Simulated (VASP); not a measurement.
# LaMg in VASP: single point with PBEsol

Aim: the single point of LaMg with PBEsol.

Program: VASP 6.6.1. These are calculated values, not measurements. Logs are shortened: lines on timing, memory, paths and dates and some standing lists are left out, and cuts for length are marked.

**1. The cell of the first run**

The cell holds a slab with vacuum, 6 atoms: a = 3.906 Å, b = 5.523 Å, c = 22.523 Å, α = 90.00°, β = 90.00°, γ = 90.00°.

**2. Single point, PBEsol**

INCAR

```
SYSTEM = LaMg
ALGO = Normal
AMIX = 0.1
AMIX_MAG = 0.4
BMIX = 1E-4
BMIX_MAG = 1E-4
DIPOL = 0.5 0.5 0.497
EDIFF = 1E-6
ENCUT = 450
GGA = PS
GGA_COMPAT = .FALSE.
IDIPOL = 3
ISIF = 2
ISMEAR = 0
KPAR = 4
LASPH = .TRUE.
LCHARG = .FALSE.
LDIPOL = .TRUE.
LMAXMIX = 6
LREAL = .FALSE.
LWAVE = .FALSE.
NBANDS = 28
NELM = 300
NELMDL = -8
PREC = Accurate
SIGMA = 0.1
```

KPOINTS

```
k-points
0
G
  7 5 1
  0 0 0
```

POSCAR

```
LaMg
1.0
    3.9055988391      0.0000000000      0.0000000000
    0.0000000000      5.5233508475      0.0000000000
    0.0000000000      0.0000000000     22.5233508475
La Mg
3 3
Direct
    0.0000000000      0.5000000000      0.3773861206
    0.0000000000      0.0000000000      0.4976280015
    0.0000000000      0.5000000000      0.6138949965
    0.5000000000      0.0000000000      0.3773861206
    0.5000000000      0.5000000000      0.4956990318
    0.5000000000      0.0000000000      0.6183086524
```

Potentials or basis: VASP PAW PBE potentials, release 64 (La, Mg).

The run is started by

```
> cat potpaw_PBE.64/La/POTCAR potpaw_PBE.64/Mg/POTCAR > POTCAR
> mpirun -np 4 vasp_std > vasp.out
```

OUTCAR:

```text
SYSTEM = LaMg
   AMIX = 0.1
   AMIX_MAG = 0.4
   EDIFF = 1E-6
   ENCUT = 450
   GGA = PS
   ISIF = 2
   ISMEAR = 0
   LASPH = .TRUE.
   LREAL = .FALSE.
   NELM = 300
   NELMDL = -8
   PREC = Accurate

 ion  position               nearest neighbor table
   1  0.000  0.500  0.377-   5 3.30   5 3.30   4 3.38   4 3.38   4 3.38   4 3.38
   2  0.000  0.000  0.498-   4 3.34   4 3.34   6 3.35   6 3.35   5 3.38   5 3.38   5 3.38   5 3.38

   3  0.000  0.500  0.614-   5 3.30   5 3.30   6 3.38   6 3.38   6 3.38   6 3.38
   4  0.500  0.000  0.377-   2 3.34   2 3.34   1 3.38   1 3.38   1 3.38   1 3.38
   5  0.500  0.500  0.496-   3 3.30   3 3.30   1 3.30   1 3.30   2 3.38   2 3.38   2 3.38   2 3.38

   6  0.500  0.000  0.618-   2 3.35   2 3.35   3 3.38   3 3.38   3 3.38   3 3.38

  LATTYP: Found a simple orthorhombic cell.
 ALAT       =     3.9055988391
 B/A-ratio  =     1.4142135624
 C/A-ratio  =     5.7669391495

  Lattice vectors:

 A1 = (   3.9055988391,   0.0000000000,   0.0000000000)
 A2 = (   0.0000000000,   5.5233508475,   0.0000000000)
 A3 = (   0.0000000000,   0.0000000000,  22.5233508475)

Analysis of symmetry for initial positions (statically):
=====================================================================
 Subroutine PRICEL returns:
 Original cell was already a primitive cell.

 Routine SETGRP: Setting up the symmetry group for a
 simple orthorhombic supercell.

 Subroutine GETGRP returns: Found  4 space group operations
 (whereof  4 operations were pure point group operations)
 out of a pool of  8 trial point group operations.

The static configuration has the point symmetry C_2v.

Analysis of symmetry for dynamics (positions and initial velocities):
=====================================================================
 Subroutine PRICEL returns:
 Original cell was already a primitive cell.

 Routine SETGRP: Setting up the symmetry group for a
 simple orthorhombic supercell.

 Subroutine GETGRP returns: Found  4 space group operations
 (whereof  4 operations were pure point group operations)
 out of a pool of  8 trial point group operations.

The dynamic configuration has the point symmetry C_2v.

 Subroutine INISYM returns: Found  4 space group operations
 (whereof  4 operations are pure point group operations),
 and found     1 'primitive' translations

----------------------------------------------------------------------------------------

                                     Primitive cell

  volume of cell :     485.8736

  direct lattice vectors                    reciprocal lattice vectors
     3.905598839  0.000000000  0.000000000     0.256042682  0.000000000  0.000000000
     0.000000000  5.523350847  0.000000000     0.000000000  0.181049516  0.000000000
     0.000000000  0.000000000 22.523350848     0.000000000  0.000000000  0.044398367

  length of vectors
     3.905598839  5.523350847 22.523350848     0.256042682  0.181049516  0.044398367

  position of ions in fractional coordinates (direct lattice)
     0.000000000  0.500000000  0.377386121
     0.000000000  0.000000000  0.497628001
     0.000000000  0.500000000  0.613894997
     0.500000000  0.000000000  0.377386121
     0.500000000  0.500000000  0.495699032
     0.500000000  0.000000000  0.618308652

  ion indices of the primitive-cell ions
   primitive index   ion index
                 1           1
                 2           2
                 3           3
                 4           4
                 5           5
                 6           6

----------------------------------------------------------------------------------------

 KPOINTS: k-points

Automatic generation of k-mesh.
 Grid dimensions read from file:
 generate k-points for:    7    5    1

 Generating k-lattice:

  Cartesian coordinates                     Fractional coordinates (reciprocal lattice)
     0.036577526  0.000000000  0.000000000     0.142857143  0.000000000  0.000000000
     0.000000000  0.036209903  0.000000000     0.000000000  0.200000000  0.000000000
     0.000000000  0.000000000  0.044398367     0.000000000  0.000000000  1.000000000

  Length of vectors
     0.036577526  0.036209903  0.044398367

  Shift w.r.t. Gamma in fractional coordinates (k-lattice)
     0.000000000  0.000000000  0.000000000

 Subroutine IBZKPT returns following result:
 ===========================================

 Found     12 irreducible k-points:

 Following reciprocal coordinates:
            Coordinates               Weight
  0.000000  0.000000  0.000000      1.000000
  0.142857  0.000000  0.000000      2.000000
  0.285714  0.000000  0.000000      2.000000
  0.428571  0.000000  0.000000      2.000000
  0.000000  0.200000  0.000000      2.000000
  0.142857  0.200000  0.000000      4.000000
  0.285714  0.200000  0.000000      4.000000
  0.428571  0.200000  0.000000      4.000000
  0.000000  0.400000  0.000000      2.000000
  0.142857  0.400000  0.000000      4.000000
  0.285714  0.400000  0.000000      4.000000
  0.428571  0.400000  0.000000      4.000000
   k-points           NKPTS =     12   k-points in BZ     NKDIM =     12   number of bands    NBANDS=     28
   number of dos      NEDOS =    301   number of ions     NIONS =      6
   total plane-waves  NPLWV = 179200
   dimension x,y,z NGX =    28 NGY =   40 NGZ =  160
   dimension x,y,z NGXF=    56 NGYF=   80 NGZF=  320
   ions per type =               3   3
   NGX,Y,Z   is equivalent  to a cutoff of  11.92, 12.04, 11.81 a.u.
   NGXF,Y,Z  is equivalent  to a cutoff of  23.84, 24.08, 23.62 a.u.
 SYSTEM =  LaMg
   PREC   = accura    normal or accurate (medium, high low for compatibility)
   ISTART =      0    job   : 0-new  1-cont  2-samecut
   ICHARG =      2    charge: 1-file 2-atom 10-const
   ISPIN  =      1    spin polarized calculation?
   LNONCOLLINEAR =      F non collinear calculations
   LSORBIT =      F    spin-orbit coupling
   LASPH  =      T    aspherical Exc in radial PAW
   ENCUT  =  450.0 eV  33.07 Ry    5.75 a.u.   6.76  9.55 38.96*2*pi/ulx,y,z
   NELM   =    300;   NELMIN=  2; NELMDL= -8     # of ELM steps
   EDIFF  = 0.1E-05   stopping-criterion for ELM
   LREAL  =      F    real-space projection
   EDIFFG = 0.1E-04   stopping-criterion for IOM
   NSW    =      0    number of steps for IOM
   IBRION =     -1    ionic relax: 0-MD 1-quasi-New 2-CG
   NFREE  =      0    steps in history (QN), initial steepest desc. (CG)
   ISIF   =      2    stress and relaxation
   ISYM   =      2    0-nonsym 1-usesym 2-fastsym
   POTIM  = 0.5000    time-step for ionic-motion
   TEBEG  =    0.0;   TEEND  =   0.0 temperature during run
   PSTRESS=    0.0 pullay stress
   NELECT =      39.0000    total number of electrons
   NUPDOWN=      -1.0000    fix difference up-down
   EMIN   =  10.00;   EMAX   =-10.00  energy-range for DOS
   EFERMI =   0.00;   METHOD = LEGACY
   ISMEAR =     0;   SIGMA  =   0.10  broadening in eV -4-tet -1-fermi 0-gaus
   EFERMI_NEDOS =   21; number of points for ismear=-14 and -15
   IALGO  =     38    algorithm
   IMIX   =      4    mixing-type and parameters
     AMIX     =   0.10;   BMIX     =  0.00
     AMIX_MAG =   0.40;   BMIX_MAG =  0.00
  volume/ion in A,a.u.               =      80.98       546.47
  Fermi-wavevector in a.u.,A,eV,Ry     =   0.706191  1.334507  6.785296  0.498705
  Thomas-Fermi vector in A             =   1.791905
   LORBIT       =      0    0 simple, 1 ext, 2 COOP (PROOUT), +10 PAW based schemes
   GGA     = PS    functional components
   LHFCALC =     F    Hartree Fock is set to
   AEXX    =    0.0000 exact exchange contribution
   IVDW    =     0    specifies the selected vdW correction
   LEPSILON=     F    determine dielectric tensor
   LRPA    =     F    only Hartree local field effects (RPA)
 non-spin polarized calculation
 Gauss-broadening in eV      SIGMA  =   0.10
  energy-cutoff  :      450.00
  volume of cell :      485.87
 maximum number of plane-waves:     10568
 NGX is ok and might be reduce to    28
   NGX = 13   NGY = 19   NGZ = 77

 dipolmoment           0.000000      0.000000     -0.001969 electrons x Angstroem

 number of electron      39.0000002 magnetization

 dipolmoment           0.000000      0.000000      0.005486 electrons x Angstroem

 Free energy of the ion-electron system (eV)
  ---------------------------------------------------
  ext. energy  EPLUGINS =         0.00000000
  ---------------------------------------------------
  free energy    TOTEN  =       -19.43210951 eV

  energy without entropy =      -19.40879214  energy(sigma->0) =      -19.42045082

 E-fermi :   0.1176     XC(G=0):  -4.1706

 val. band max:        0.0577791283   @ k =   0.2857   0.2000   0.0000
 cond. band min:       0.1549252469   @ k =   0.2857   0.0000   0.0000
 fundamental gap:      0.0971461186
 Fermi energy:         0.1175769866

 k-point     1 :       0.0000    0.0000    0.0000
  band No.  band energies     occupation
      1     -33.0390      2.00000
      2     -33.0248      2.00000
      3     -32.5625      2.00000
      4     -16.8442      2.00000
      5     -16.7981      2.00000
      6     -16.7918      2.00000
[... 20 lines left out ...]
     27       1.5886      0.00000
     28       1.6276      0.00000

 k-point     2 :       0.1429    0.0000    0.0000
  band No.  band energies     occupation
      1     -33.0316      2.00000
      2     -33.0174      2.00000
      3     -32.5547      2.00000
      4     -16.8318      2.00000
      5     -16.7860      2.00000
      6     -16.7784      2.00000
[... 20 lines left out ...]
     27       1.4566      0.00000
     28       1.5790      0.00000

 k-point     3 :       0.2857    0.0000    0.0000
  band No.  band energies     occupation
      1     -33.0149      2.00000
      2     -33.0007      2.00000
      3     -32.5373      2.00000
      4     -16.8038      2.00000
      5     -16.7590      2.00000
      6     -16.7481      2.00000
[... 244 lines left out ...]
      3     -32.5394      2.00000
      4     -16.8483      2.00000
      5     -16.8015      2.00000
      6     -16.7404      2.00000
[... 20 lines left out ...]
     27       1.4949      0.00000
     28       1.5402      0.00000

 k-point    12 :       0.4286    0.4000    0.0000
  band No.  band energies     occupation
      1     -33.0002      2.00000
      2     -32.9858      2.00000
      3     -32.5253      2.00000
      4     -16.8724      2.00000
      5     -16.8564      2.00000
      6     -16.8213      2.00000
[... 20 lines left out ...]
     27       1.4746      0.00000
     28       1.5454      0.00000

------------------------ aborting loop because EDIFF is reached ----------------------------------------

 vacuum level on the upper side and lower side of the slab       (xc-potential included)        -0.056        -0.102

  FORCE on cell =-STRESS in cart. coord.  units (eV):
  Direction    XX          YY          ZZ          XY          YZ          ZX
  --------------------------------------------------------------------------------------
  -------------------------------------------------------------------------------------
  Total       -1.1505406     -0.1785124      0.0183790      0.0000000      0.0000000      0.0000000
  in kB       -3.7939296     -0.5886482      0.0606050      0.0000000      0.0000000      0.0000000
  external PRESSURE =      -1.4406576 kB  Pullay stress =       0.0000000 kB

 VOLUME and BASIS-vectors are now :
 -----------------------------------------------------------------------------
  energy-cutoff  :      450.00
  volume of cell :      485.87
      direct lattice vectors                 reciprocal lattice vectors
     3.905598839  0.000000000  0.000000000     0.256042682  0.000000000  0.000000000
     0.000000000  5.523350847  0.000000000     0.000000000  0.181049516  0.000000000
     0.000000000  0.000000000 22.523350848     0.000000000  0.000000000  0.044398367

 POSITION                                       TOTAL-FORCE (eV/Angst)
 -----------------------------------------------------------------------------------
      0.00000      2.76168      8.50000         0.000000      0.000000      0.031448
      0.00000      0.00000     11.20825         0.000000      0.000000      0.020895
      0.00000      2.76168     13.82697         0.000000      0.000000     -0.003538
      1.95280      0.00000      8.50000         0.000000      0.000000     -0.041296
      1.95280      2.76168     11.16480         0.000000      0.000000     -0.021227
      1.95280      0.00000     13.92638         0.000000      0.000000      0.013717
 -----------------------------------------------------------------------------------
    total drift:                                0.000000     -0.000000      0.001093

  FREE ENERGIE OF THE ION-ELECTRON SYSTEM (eV)
  ---------------------------------------------------
  free  energy   TOTEN  =       -19.4321095106 eV

  energy  without entropy=      -19.4087921370  energy(sigma->0) =      -19.42045082

 vacuum level on the upper side and lower side of the slab         3.358         3.311
```

Wall time 2 min (4 MPI ranks of Intel Xeon Platinum 8259CL at 2.50GHz (Skylake/Cascade Lake), shared host); peak memory 0.5 GiB.

What came out:

```
Free energy            : -19.4321 eV
Largest force          : 0.041 eV/Å
Band gap on the k mesh : zero (an odd number of electrons rules out a gap without spin polarisation)
```

Forces on the atoms (eV/Å):
```
La   0.000  0.000  0.031
La   0.000  0.000  0.021
La   0.000  0.000 -0.004
Mg   0.000  0.000 -0.041
Mg   0.000  0.000 -0.021
Mg   0.000  0.000  0.014
```

Caveat: the PAW data sets were made with another functional, which shifts forces and pressure a little; spin-orbit coupling is left out, which moves the levels of the heavy elements.

The gap in the log of VASP goes by the Fermi energy; the results here count the filled bands.